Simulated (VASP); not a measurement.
Set up this calculation in VASP 6.6.1, as the native input.

```
Task                   : single point
Functional             : vdW-DF2
Potentials or basis    : VASP PAW PBE potentials, release 64 (Ni, C)
Cutoff                 : 520 eV
k mesh                 : 12 × 12 × 1
Occupations            : fermi-dirac, width 0.05 eV
Spin                   : collinear spin, ferromagnetic start
Starting moments       : [1.0, 1.0, 1.0, 1.0, 1.0, 0.0, 0.0] μB
Further INCAR settings : ALGO = Normal; EDIFF = 1e-06
```

The structure of Ni5C2 lies in POSCAR:

```
Ni5C2
1.0
    2.4920000000      0.0000000000      0.0000000000
   -1.2460000000      2.1581353062      0.0000000000
    0.0000000000      0.0000000000     24.5360000000
Ni C
5 2
Direct
    0.0000000000      0.0000000000      0.2649168569
    0.3333333333      0.6666666667      0.3478154548
    0.6666666667      0.3333333333      0.4307140528
    0.0000000000      0.0000000000      0.5136126508
    0.3333333333      0.6666666667      0.5965112488
    0.3333333333      0.6666666667      0.7350831431
    0.6666666667      0.3333333333      0.7350831431
```

The cell was built by a generator and needn't be a form met in nature.

One way to write it, as run:

INCAR

```
SYSTEM = Ni5C2
PREC     = Accurate       ! precision mode
ENCUT    = 520            ! plane-wave cutoff, eV
EDIFF    = 1E-6           ! SCF threshold, eV
ISMEAR   = -1             ! smearing method
SIGMA    = 0.05           ! smearing width, eV
LREAL    = .FALSE.        ! projectors in reciprocal space
LASPH    = .TRUE.         ! aspherical terms in the spheres
NELM     = 100            ! most SCF steps
ALGO     = Normal         ! electronic algorithm
ISIF     = 2              ! what is computed and relaxed
LWAVE    = .FALSE.        ! write WAVECAR
LCHARG   = .FALSE.        ! write CHGCAR
ISPIN    = 2              ! spin polarisation
MAGMOM   = 1 1 1 1 1 0 0  ! initial moments
LORBIT   = 11             ! projections on sites
LMAXMIX  = 4              ! l up to which the mixer works
GGA      = ML             ! functional
LUSE_VDW = .TRUE.       
AGGAC    = 0.0          
ZAB_VDW  = -1.8867
```

KPOINTS

```
Automatic mesh
0
G
  12 12 1
  0 0 0
```

Potentials or basis: VASP PAW PBE potentials, release 64 (Ni, C).

Launch:

```sh
$ cat potpaw_PBE.64/Ni/POTCAR potpaw_PBE.64/C/POTCAR > POTCAR
$ mpirun -np 1 vasp_std > vasp.out
```

It gave:

| Quantity | Value |
| --- | --- |
| Largest force | 0.329 eV/Å |
| Band gap on the k mesh | none (metal or under the smearing width) |
| Net moment | 3.15 μB per cell |
| Site moments | Ni +0.64, +0.65, +0.63; C -0.00, +0.00 μB |
| Valence electrons inside the program's atomic spheres | Ni 9.21, 9.34, 9.35, 9.22; C 2.63 |

Caveat: the PAW data sets were made with another functional, which shifts forces and pressure a little.

Wall time 16 min on 1 thread of Intel(R) Xeon(R) Platinum 8259CL CPU @ 2.50GHz (Skylake/Cascade Lake) (shared host), peak memory 0.78 GiB.
